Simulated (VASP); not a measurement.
Data:

```
CELL_PARAMETERS angstrom
      0.00000     1.99919     1.93921
      1.99919     0.00000     1.93921
      1.99919     1.99919     0.00000
ATOMIC_POSITIONS crystal
  Li 0.00000 0.00000 0.00000
  H  0.50000 0.50000 0.50000
```

Level of theory: PBE GGA, VASP's PBE PAW potentials (set 64) (plane waves; VASP). Settings: 600 eV cut-off, 10×10×10 Γ-centred mesh, Gaussian smearing of 0.050 eV, potentials Li_sv H.

### Question
Estimate the energy per atom (σ→0), pressure.

### Answer

The energy per atom (σ→0) is -3.061 eV/atom and the pressure is 1.25 GPa.

The absolute energy has meaning only against runs of the same code, potentials and settings.

The compound is LiH in the rock salt structure. This cell was strained or had an atom moved on purpose.
